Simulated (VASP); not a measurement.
Calculation: PBE GGA, VASP's PBE PAW potentials (set 64) (plane waves; VASP).

The input files of a VASP run:

File KPOINTS:
```
kpoints
0
G
5 5 5
0 0 0
```

**POSCAR**
```
Mn3As
1
    0.0000000000     3.0355780000     3.0355780000
    3.0355780000     0.0000000000     3.0355780000
    3.0355780000     3.0355780000     0.0000000000
As Mn
1 3
Direct
  0.0000000000   0.0000000000   0.0000000000
  0.5000000000   0.5000000000   0.5000000000
  0.2500000000   0.2500000000   0.2500000000
  0.7500000000   0.7500000000   0.7500000000
```

**KPOINTS_OPT**
```
k-points along high-symmetry lines
10
Line-mode
Reciprocal
  0.000000   0.000000   0.000000 ! GAMMA
  0.500000   0.000000   0.500000 ! X

  0.500000   0.000000   0.500000 ! X
  0.625000   0.250000   0.625000 ! U

  0.375000   0.375000   0.750000 ! K
  0.000000   0.000000   0.000000 ! GAMMA

  0.000000   0.000000   0.000000 ! GAMMA
  0.500000   0.500000   0.500000 ! L

  0.500000   0.500000   0.500000 ! L
  0.500000   0.250000   0.750000 ! W

  0.500000   0.250000   0.750000 ! W
  0.500000   0.000000   0.500000 ! X
```

**INCAR**
```
GGA = PE
LREAL = .FALSE.
LASPH = .TRUE.   # aspherical one-centre terms
SIGMA = 0.2
ISMEAR = 0
PREC = Accurate
EDIFF = 1E-6
SYSTEM = Mn3As
LCHARG = .FALSE.
LWAVE = .FALSE.
ALGO = Normal   # blocked Davidson
LORBIT = 11   # lm-projected
ENCUT = 300   # plane-wave cut-off (eV)
MAGMOM = 0.0 3*4.0
ISIF = 2
NELM = 100
LMAXMIX = 4   # l cut-off of mixed one-centre charges
ISPIN = 2
```

POTCAR, in this order: As Mn_pv (PBE.64 set). Program: vasp_std.

At this cut-off the stress carries a Pulay error, which pulls relaxed volumes low. The moments were started parallel, and other spin orders were not tried in this run.

Task: Predict the energy per atom (σ→0), cell moment, pressure, band gap (over mesh and band path).

Result: 
| Quantity | Result |
|---|---|
| energy per atom (σ→0) | -744.0 kJ/mol of atoms |
| cell moment | 7.66 μB |
| band gap (over mesh and band path) | none (metal, semimetal or under 0.01 eV) |
| pressure | -11.23 GPa |

OSZICAR:
```
...
DAV:  17    -0.308913523743E+02   -0.54197E-06   -0.29652E-06  1120   0.137E-02
   1 F= -.30891352E+02 E0= -.30843115E+02  d E =-.964754E-01  mag=     7.6594
       N       E                     dE             ncg
       N       E                     dE             ncg
       N       E                     dE             ncg
       N       E                     dE             ncg
       N       E                     dE             ncg
       N       E                     dE             ncg
```

The structure was generated: Mn3As was put into an ordered model structure, which need not be its known phase. The cell was not relaxed at this level. The k-mesh is coarse (spacing up to 0.36 per Å, 2π included), so the numbers may not be converged in it.
